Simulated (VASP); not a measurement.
Given:

```xyz
4
Lattice="4.1008 0.0000 0.0000 -2.0504 3.5514 0.0000 0.0000 0.0000 4.6182" Properties=species:S:1:pos:R:3 pbc="T T T"
Ca     0.0000     2.3676     4.6001
Ga     0.0000     0.0000     2.5962
Ge     2.0504     1.1838     1.9523
H      0.0000     0.0000     4.3311
```

These are PBEsol GGA, VASP's PBE PAW potentials (set 64) (plane waves; VASP 6.6.1) values and carry that method's errors. Run with 530 eV cut-off, 6×6×5 Γ-centred mesh, Gaussian smearing of 0.050 eV, potentials Ca_sv Ga_d Ge_d H.

Task: Give the elastic stiffness tensor with the ions relaxed (GPa, in the frame of the cell).

Result: 
|  | xx | yy | zz | yz | xz | xy |
|---|---|---|---|---|---|---|
| xx | 153 | 42.5 | 24.4 | -13.1 | 0.0 | 0.0 |
| yy | 42.5 | 153 | 24.4 | 13.1 | 0.0 | 0.0 |
| zz | 24.4 | 24.4 | 71.3 | 0.0 | 0.0 | 0.0 |
| yz | -13.1 | 13.1 | 0.0 | 41.2 | 0.0 | 0.0 |
| xz | 0.0 | 0.0 | 0.0 | 0.0 | 41.2 | -13.1 |
| xy | 0.0 | 0.0 | 0.0 | 0.0 | -13.1 | 55.1 |

Task: What does the run give for the Hill bulk modulus, Hill shear modulus, Young's modulus, Poisson's ratio?

Result: 
- Hill bulk modulus: 57.5 GPa
- Hill shear modulus: 43.9 GPa
- Young's modulus: 105 GPa
- Poisson's ratio: 0.196

The structure comes from a computed database's CaGaGeH entry (P3m1); how it stands against other phases isn't given here. It was relaxed first, which changed the volume by -6 %.
